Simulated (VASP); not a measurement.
Calculation: PBE GGA, VASP's PBE PAW potentials (set 64) (plane waves; VASP 6.6.1).

VASP ran on this input.

**POSCAR**
```
GaP
1
    0.0000000000     2.6881710000     2.6881710000
    2.6881710000     0.0000000000     2.6881710000
    2.6881710000     2.6881710000     0.0000000000
Ga P
1 1
Direct
  0.0000000000   0.0000000000   0.0000000000
  0.2500000000   0.2500000000   0.2500000000
```

**INCAR**
```
SYSTEM = GaP
PREC = Normal
ENCUT = 500
EDIFF = 1E-8
NELM = 1
ALGO = Exact
LREAL = .FALSE.
LASPH = .TRUE.
ISMEAR = 0
SIGMA = 0.01
GGA = PE
LWAVE = .TRUE.
LCHARG = .FALSE.
NBANDS = 992
LOPTICS = .TRUE.
```

File KPOINTS:
```
K-points
0
G
 4 4 4
0 0 0
```

POTCAR, in this order: Ga_d_GW P_GW (PBE.64 set). Program: vasp_std. Read from the step before: WAVECAR.

**Question.** What will the output report for the number of irreducible k-points (NKPTS), number of space-group operations, FFT grid (NGX, NGY, NGZ)?

**Answer.** 
| Quantity | Result |
|---|---|
| number of irreducible k-points (NKPTS) | 8 |
| number of space-group operations | 24 |
| FFT grid (NGX, NGY, NGZ) | 24 × 24 × 24 |

The compound is GaP in the zinc blende structure. This cell is one point of a volume scan, at 0.96 of the reference volume.
